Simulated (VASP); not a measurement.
# Ni5C2 in VASP: notebook, part 2 of 2

VASP 6.6.1. Earlier steps stand in the parts before.

### Step 5. Single point, optB86b-vdW, collinear spin, ferromagnetic start

INCAR

```
SYSTEM = Ni5C2
PREC     = Accurate       ! precision mode
ENCUT    = 520            ! plane-wave cutoff, eV
EDIFF    = 1E-7           ! SCF threshold, eV
ISMEAR   = -1             ! smearing method
SIGMA    = 0.05           ! smearing width, eV
LREAL    = .False.        ! projectors in reciprocal space
LASPH    = .True.         ! aspherical terms in the spheres
NELM     = 150            ! most SCF steps
ALGO     = Normal         ! electronic algorithm
ISIF     = 2              ! what is computed and relaxed
LWAVE    = .False.        ! write WAVECAR
LCHARG   = .True.         ! write CHGCAR
ISPIN    = 2              ! spin polarisation
MAGMOM   = 1 1 1 1 1 0 0  ! initial moments
LORBIT   = 11             ! projections on sites
LMAXMIX  = 4              ! l up to which the mixer works
GGA      = MK             ! functional
LUSE_VDW = .True.       
AGGAC    = 0.0          
PARAM1   = 0.1234       
PARAM2   = 1.0          
LELF     = .True.         ! ELF
LVHAR    = .True.       
LVACPOTAV= .True.
```

KPOINTS

```
regular mesh
0
Gamma
  12 12 1
  0 0 0
```

POSCAR

```
Ni5C2
1.0
    2.4920000000      0.0000000000      0.0000000000
   -1.2460000000      2.1581353062      0.0000000000
    0.0000000000      0.0000000000     23.4860000000
Ni C
5 2
Direct
    0.0000000000      0.0000000000      0.2767606234
    0.3333333333      0.6666666667      0.3633654092
    0.6666666667      0.3333333333      0.4499701950
    0.0000000000      0.0000000000      0.5365749808
    0.3333333333      0.6666666667      0.6231797667
    0.3333333333      0.6666666667      0.7232393766
    0.6666666667      0.3333333333      0.7232393766
```

Potentials or basis: VASP PAW PBE potentials, release 64 (Ni, C).

Launch:

```sh
cat potpaw_PBE.64/Ni/POTCAR potpaw_PBE.64/C/POTCAR > POTCAR
mpirun -np 1 vasp_std > vasp.out
```

OUTCAR:

```text
SYSTEM = Ni5C2
   PREC = Accurate
   ENCUT = 520
   EDIFF = 1E-7
   ISMEAR = -1
   LREAL = .False.
   LASPH = .True.
   NELM = 150
   ISIF = 2
   ISPIN = 2
   LORBIT = 11
   GGA = MK

 ion  position               nearest neighbor table
   1  0.000  0.000  0.277-   2 2.49   2 2.49   2 2.49
   2  0.333  0.667  0.363-   3 2.49   1 2.49   3 2.49   1 2.49   1 2.49   3 2.49
   3  0.667  0.333  0.450-   2 2.49   4 2.49   2 2.49   4 2.49   4 2.49   2 2.49
   4  0.000  0.000  0.537-   3 2.49   3 2.49   3 2.49   5 2.49   5 2.49   5 2.49
   5  0.333  0.667  0.623-   6 2.35   4 2.49   4 2.49   4 2.49
   6  0.333  0.667  0.723-   7 1.44   7 1.44   7 1.44   5 2.35
   7  0.667  0.333  0.723-   6 1.44   6 1.44   6 1.44

  LATTYP: Found a hexagonal cell.
 ALAT       =     2.4920000000
 C/A-ratio  =     9.4245585875

  Lattice vectors:

 A1 = (   2.4920000000,   0.0000000000,   0.0000000000)
 A2 = (  -1.2460000000,   2.1581353062,   0.0000000000)
 A3 = (   0.0000000000,   0.0000000000,  23.4860000000)

Analysis of symmetry for initial positions (statically):
=====================================================================
 Subroutine PRICEL returns:
[... 1732 lines left out ...]
  external PRESSURE =     -36.7341603 kB  Pullay stress =       0.0000000 kB

 VOLUME and BASIS-vectors are now :
 -----------------------------------------------------------------------------
  energy-cutoff  :      520.00
  volume of cell :      126.31
      direct lattice vectors                 reciprocal lattice vectors
     2.492000000  0.000000000  0.000000000     0.401284109  0.231681488  0.000000000
    -1.246000000  2.158135306  0.000000000     0.000000000  0.463362977  0.000000000
     0.000000000  0.000000000 23.486000000     0.000000000  0.000000000  0.042578557

 POSITION                                       TOTAL-FORCE (eV/Angst)
 -----------------------------------------------------------------------------------
      0.00000      0.00000      6.50000         0.000000      0.000000      0.314745
     -0.00000      1.43876      8.53400        -0.000000      0.000000     -0.108190
      1.24600      0.71938     10.56800         0.000000     -0.000000      0.024566
      0.00000      0.00000     12.60200        -0.000000     -0.000000      0.048008
     -0.00000      1.43876     14.63600        -0.000000      0.000000     -0.064306
     -0.00000      1.43876     16.98600         0.000000      0.000000     -0.220709
      1.24600      0.71938     16.98600         0.000000      0.000000      0.005885
 -----------------------------------------------------------------------------------
    total drift:                                0.000001     -0.000001     -0.001593

  FREE ENERGIE OF THE ION-ELECTRON SYSTEM (eV)
  ---------------------------------------------------
  free  energy   TOTEN  =       -29.2256978447 eV

  energy  without entropy=      -29.1425619871  energy(sigma->0) =      -29.18412992

Total vdW correction in eV:     10.4177482

 total charge

# of ion       s       p       d       tot
------------------------------------------
    1        0.489   0.374   8.314   9.177
    2        0.493   0.489   8.324   9.305
    3        0.499   0.492   8.321   9.312
    4        0.493   0.494   8.318   9.305
    5        0.472   0.419   8.370   9.261
    6        0.850   1.773   0.000   2.623
    7        0.855   1.750   0.000   2.604
--------------------------------------------------
tot          4.150   5.790  41.647  51.587

 magnetization (x)

# of ion       s       p       d       tot
------------------------------------------
    1       -0.003  -0.020   0.701   0.677
    2       -0.007  -0.024   0.724   0.693
    3       -0.004  -0.023   0.689   0.662
    4       -0.007  -0.021   0.702   0.674
    5       -0.002  -0.020   0.623   0.601
    6       -0.001  -0.012   0.000  -0.013
    7        0.002   0.019   0.000   0.021
--------------------------------------------------
tot         -0.023  -0.100   3.438   3.315
```

OSZICAR:

```text
N       E                     dE             d eps       ncg     rms          rms(c)
DAV:   1     0.475815316102E+03    0.47582E+03   -0.26540E+04  2812   0.183E+03
DAV:   2     0.210774181956E+02   -0.45474E+03   -0.43170E+03  2882   0.388E+02
DAV:   3    -0.320707034483E+02   -0.53148E+02   -0.47939E+02  3567   0.155E+02
[... 37 lines left out ...]
DAV:  41    -0.292256896813E+02   -0.18388E-05   -0.33684E-07  2041   0.223E-03    0.137E-03
DAV:  42    -0.292256919796E+02   -0.22983E-05   -0.43159E-07  2141   0.331E-03    0.837E-04
DAV:  43    -0.292256934882E+02   -0.15086E-05   -0.29006E-07  1993   0.182E-03    0.271E-04
DAV:  44    -0.292256956651E+02   -0.21768E-05   -0.72118E-07  2128   0.147E-03    0.193E-04
DAV:  45    -0.292256978023E+02   -0.21372E-05   -0.16037E-06  2179   0.124E-03    0.121E-04
DAV:  46    -0.292256978447E+02   -0.42390E-07   -0.16328E-07  1954   0.502E-04
   1 F= -.29225698E+02 E0= -.29184130E+02  d E =-.831359E-01  mag=     3.2700
```

stdout:

```text
POSCAR found type information on POSCAR NiC
 POSCAR found :  2 types and       7 ions
 scaLAPACK will be used
 -----------------------------------------------------------------------------
|                                                                             |
|                                                                             |
|     You have switched on vdW-DFT.                                           |
[... 16 lines left out ...]
 -----------------------------------------------------------------------------

 LDA part: xc-table for (Slater+PW92), standard interpolation
 POSCAR, INCAR and KPOINTS ok, starting setup
 FFT: planning ... GRIDC
 FFT: planning ... GRID_SOFT
 FFT: planning ... GRID
 WAVECAR not read
 entering main loop
```

Run time: 9.9 min. Hardware: 1 thread of Intel Xeon 6975P-C (Granite Rapids), shared host; peak memory 0.77 GiB.

Results:

* Free energy: -29.2257 eV
* Largest force: 0.315 eV/Å
* Band gap on the k mesh: none (metal or under the smearing width)
* Net moment: 3.27 μB per cell
* Site moments: Ni +0.68, +0.69, +0.66, +0.67, +0.60; C -0.01, +0.02 μB
* Valence electrons inside the program's atomic spheres: Ni 9.18, 9.30, 9.31, 9.26; C 2.62, 2.60

Forces in eV/Å, atoms in the order of the input:
```
Ni   0.000  0.000  0.315
Ni   0.000  0.000 -0.108
Ni   0.000  0.000  0.025
Ni   0.000  0.000  0.048
Ni   0.000  0.000 -0.064
C    0.000  0.000 -0.221
C    0.000  0.000  0.006
```

Caveat: the PAW data sets were made with another functional, which shifts forces and pressure a little.

### Step 6. Single point, rev-vdW-DF2, collinear spin, ferromagnetic start

INCAR, as its differences from that of step 5:

```diff
@@ -21,3 +21,4 @@
 PARAM1   = 0.1234       
-PARAM2   = 1.0          
+PARAM2   = 0.711357     
+ZAB_VDW  = -1.8867      
 LELF     = .True.         ! ELF
```

KPOINTS is that of step 5.

POSCAR is that of step 5.

Potentials or basis: VASP PAW PBE potentials, release 64 (Ni, C).

Launch:

```sh
cat potpaw_PBE.64/Ni/POTCAR potpaw_PBE.64/C/POTCAR > POTCAR
mpirun -np 1 vasp_std > vasp.out
```

OUTCAR:

```text
SYSTEM = Ni5C2
   PREC = Accurate
   ENCUT = 520
   EDIFF = 1E-7
   ISMEAR = -1
   LREAL = .False.
   LASPH = .True.
   NELM = 150
   ISIF = 2
   ISPIN = 2
   LORBIT = 11
   GGA = MK

 ion  position               nearest neighbor table
   1  0.000  0.000  0.277-   2 2.49   2 2.49   2 2.49
   2  0.333  0.667  0.363-   3 2.49   1 2.49   3 2.49   1 2.49   1 2.49   3 2.49
   3  0.667  0.333  0.450-   2 2.49   4 2.49   2 2.49   4 2.49   4 2.49   2 2.49
   4  0.000  0.000  0.537-   3 2.49   3 2.49   3 2.49   5 2.49   5 2.49   5 2.49
   5  0.333  0.667  0.623-   6 2.35   4 2.49   4 2.49   4 2.49
   6  0.333  0.667  0.723-   7 1.44   7 1.44   7 1.44   5 2.35
   7  0.667  0.333  0.723-   6 1.44   6 1.44   6 1.44

  LATTYP: Found a hexagonal cell.
 ALAT       =     2.4920000000
 C/A-ratio  =     9.4245585875

  Lattice vectors:

 A1 = (   2.4920000000,   0.0000000000,   0.0000000000)
 A2 = (  -1.2460000000,   2.1581353062,   0.0000000000)
 A3 = (   0.0000000000,   0.0000000000,  23.4860000000)

Analysis of symmetry for initial positions (statically):
=====================================================================
 Subroutine PRICEL returns:
[... 1734 lines left out ...]
  external PRESSURE =     -35.1783191 kB  Pullay stress =       0.0000000 kB

 VOLUME and BASIS-vectors are now :
 -----------------------------------------------------------------------------
  energy-cutoff  :      520.00
  volume of cell :      126.31
      direct lattice vectors                 reciprocal lattice vectors
     2.492000000  0.000000000  0.000000000     0.401284109  0.231681488  0.000000000
    -1.246000000  2.158135306  0.000000000     0.000000000  0.463362977  0.000000000
     0.000000000  0.000000000 23.486000000     0.000000000  0.000000000  0.042578557

 POSITION                                       TOTAL-FORCE (eV/Angst)
 -----------------------------------------------------------------------------------
      0.00000      0.00000      6.50000         0.000000      0.000000      0.294812
     -0.00000      1.43876      8.53400        -0.000000      0.000000     -0.104885
      1.24600      0.71938     10.56800         0.000000      0.000000      0.024814
      0.00000      0.00000     12.60200        -0.000000     -0.000000      0.044727
     -0.00000      1.43876     14.63600        -0.000000     -0.000000     -0.059697
     -0.00000      1.43876     16.98600        -0.000000     -0.000000     -0.220254
      1.24600      0.71938     16.98600         0.000000     -0.000000      0.020482
 -----------------------------------------------------------------------------------
    total drift:                                0.000001     -0.000001      0.000169

  FREE ENERGIE OF THE ION-ELECTRON SYSTEM (eV)
  ---------------------------------------------------
  free  energy   TOTEN  =       -30.8740653696 eV

  energy  without entropy=      -30.7903031834  energy(sigma->0) =      -30.83218428

Total vdW correction in eV:      9.6881091

 total charge

# of ion       s       p       d       tot
------------------------------------------
    1        0.489   0.373   8.318   9.180
    2        0.493   0.488   8.327   9.308
    3        0.499   0.491   8.325   9.315
    4        0.493   0.493   8.322   9.307
    5        0.472   0.418   8.374   9.264
    6        0.848   1.774   0.000   2.622
    7        0.853   1.751   0.000   2.604
--------------------------------------------------
tot          4.147   5.788  41.665  51.600

 magnetization (x)

# of ion       s       p       d       tot
------------------------------------------
    1       -0.003  -0.020   0.693   0.670
    2       -0.007  -0.023   0.718   0.688
    3       -0.004  -0.022   0.683   0.657
    4       -0.007  -0.020   0.695   0.668
    5       -0.002  -0.019   0.617   0.595
    6       -0.001  -0.012   0.000  -0.013
    7        0.002   0.019   0.000   0.021
--------------------------------------------------
tot         -0.023  -0.098   3.406   3.286
```

Run time: 10 min. Hardware: 1 thread of Intel Xeon 6975P-C (Granite Rapids), shared host; peak memory 0.75 GiB.

Results:

| Quantity | Value |
| --- | --- |
| Free energy | -30.8741 eV |
| Largest force | 0.295 eV/Å |
| Band gap on the k mesh | none (metal or under the smearing width) |
| Net moment | 3.24 μB per cell |
| Site moments | Ni +0.67, +0.69, +0.66, +0.59; C -0.01, +0.02 μB |
| Valence electrons inside the program's atomic spheres | Ni 9.18, 9.31, 9.26; C 2.62, 2.60 |

Forces on the atoms (eV/Å):
```
Ni   0.000  0.000  0.295
Ni   0.000  0.000 -0.105
Ni   0.000  0.000  0.025
Ni   0.000  0.000  0.045
Ni   0.000  0.000 -0.060
C    0.000  0.000 -0.220
C    0.000  0.000  0.020
```

Levels at points of the mesh, in eV from the Fermi level:
Spin up:
```csv
k point,band 27,band 28,band 29,band 30,band 31,band 32,band 33,band 34,band 35,band 36
"(0.00, 0.00, 0.00)",-1.23,-1.00,-1.00,-0.73,-0.73,-0.61,-0.61,-0.12,1.58,3.35
"(0.50, 0.00, 0.00)",-0.51,-0.39,-0.37,0.04,1.00,1.86,2.39,2.62,2.98,5.94
```
Spin down:
```
           k point  band 23  band 24  band 25  band 26  band 27  band 28  band 29  band 30
(0.00, 0.00, 0.00)    -1.34    -0.67    -0.67    -0.60    -0.60    -0.38    -0.38    -0.07
(0.50, 0.00, 0.00)     0.02     0.13     0.16     0.21     0.29     0.34     0.36     0.42
```

Caveat: the PAW data sets were made with another functional, which shifts forces and pressure a little.

### Step 7. Overview

```csv
level,gap on the mesh (eV),moment (μB),largest force (eV/Å)
vdW-DF,none,3.20,0.20
vdW-DF2,none,2.98,0.38
optB88-vdW,none,3.14,0.19
optB86b-vdW,none,3.27,0.31
rev-vdW-DF2,none,3.24,0.29
```

Alike in all rows: task single point; potentials or basis VASP PAW PBE potentials, release 64 (Ni, C); spin collinear, ferromagnetic start; cell as given; k mesh 12 × 12 × 1; cutoff (eV) 520; smearing fermi-dirac 0.05 eV.

Every run on the cell as given and a fine mesh finds a metal.

Caveats: the PAW data sets were made with another functional, which shifts forces and pressure a little.

Total energies depend on the potentials used, so only differences within one code and one set of settings carry meaning.
